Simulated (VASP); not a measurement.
Output of a VASP run:

**OSZICAR**
```
       N       E                     dE             d eps       ncg     rms          rms(c)
DAV:   1     0.432266018745E+02    0.43227E+02   -0.84585E+03  8114   0.143E+03
DAV:   2    -0.661871706643E+01   -0.49845E+02   -0.48614E+02  7671   0.695E+02
DAV:   3    -0.881305832879E+01   -0.21943E+01   -0.20859E+01  7940   0.627E+01
DAV:   4    -0.890458724774E+01   -0.91529E-01   -0.89076E-01  8223   0.954E+00
DAV:   5    -0.890777155947E+01   -0.31843E-02   -0.31782E-02  7512   0.195E+00    0.252E+01
DAV:   6    -0.889631469807E+01    0.11457E-01   -0.34652E-02  7487   0.426E+00    0.150E+01
DAV:   7    -0.890362126870E+01   -0.73066E-02   -0.64344E-02  7203   0.561E+00    0.377E-01
DAV:   8    -0.890349893700E+01    0.12233E-03   -0.44677E-03  7429   0.950E-01    0.104E-01
DAV:   9    -0.890350855885E+01   -0.96219E-05   -0.20274E-04  7684   0.227E-01    0.300E-02
DAV:  10    -0.890350390411E+01    0.46547E-05   -0.22204E-05  7718   0.749E-02    0.336E-02
DAV:  11    -0.890350442681E+01   -0.52271E-06   -0.15128E-06  7505   0.171E-02    0.251E-03
DAV:  12    -0.890350459991E+01   -0.17310E-06   -0.45699E-08  4301   0.603E-03    0.120E-03
DAV:  13    -0.890350459670E+01    0.32112E-08   -0.22898E-08  3926   0.912E-03
   1 F= -.89035046E+01 E0= -.89037744E+01  d E =0.809343E-03
```

OUTCAR:
```
------------------------ aborting loop because EDIFF is reached ----------------------------------------
  FORCE on cell =-STRESS in cart. coord.  units (eV):
  Direction    XX          YY          ZZ          XY          YZ          ZX
  --------------------------------------------------------------------------------------
  Total        0.1408132     -0.0590877     -0.0085652      0.0000000      0.0000000      0.0000000
  in kB        3.8481370     -1.6147466     -0.2340691      0.0000000      0.0000000      0.0000000
  external PRESSURE =       0.6664404 kB  Pullay stress =       0.0000000 kB
  volume of cell :       58.63
      direct lattice vectors                 reciprocal lattice vectors
     1.756672826 -3.042646674  0.000000000     0.284628983 -0.164330615  0.000000000
     1.756672826  3.042646674  0.000000000     0.284628983  0.164330615  0.000000000
     0.000000000  0.000000000  5.484423688     0.000000000  0.000000000  0.182334564
 POSITION                                       TOTAL-FORCE (eV/Angst)
 -----------------------------------------------------------------------------------
      1.75667      1.01422      1.37111         0.000000     -0.118722      0.000000
      1.75667     -1.08922      4.11332         0.000000      0.118722      0.000000
 -----------------------------------------------------------------------------------
    total drift:                               -0.000000     -0.000000      0.000000
  FREE ENERGIE OF THE ION-ELECTRON SYSTEM (eV)
  ---------------------------------------------------
  free  energy   TOTEN  =        -8.9035045967 eV

  energy  without entropy=       -8.9043139394  energy(sigma->0) =       -8.90377438
```
(Selected blocks of OUTCAR.)

POSCAR:
```
Lu
1
    1.7566728257    -3.0426466741    -0.0000000000
    1.7566728257     3.0426466741     0.0000000000
    0.0000000000    -0.0000000000     5.4844236884
Lu
2
Direct
  0.3333330000   0.6666670000   0.2500000000
  0.6789917961   0.3210082039   0.7500000000
```

Problem. Reconstruct the remaining input files.

Solution. This is not unique; one that fits is the input of the run itself, PBE GGA, plane waves, VASP's PBE PAW potentials (set 64).

INCAR:
```
LCHARG = .FALSE.
ALGO = Normal   ! blocked Davidson
LWAVE = .FALSE.
SYSTEM = Lu
ISIF = 2   ! forces and stress, cell fixed
LMAXMIX = 6
NELM = 100   ! most electronic steps
SIGMA = 0.1
PREC = Accurate
GGA = PE   ! PBE
EDIFF = 1E-7   ! SCF stop (eV)
LREAL = .FALSE.   ! projection in real space or not
ENCUT = 480   ! plane-wave cut-off (eV)
LASPH = .TRUE.
ISMEAR = 1
```

File KPOINTS:
```
Automatic mesh
0
Gamma
12 12 6
0 0 0
```

POTCAR, in this order: Lu_3 (PBE.64 set). Program: vasp_std.

The compound is Lu in the hcp structure. This cell was strained or had an atom moved on purpose.
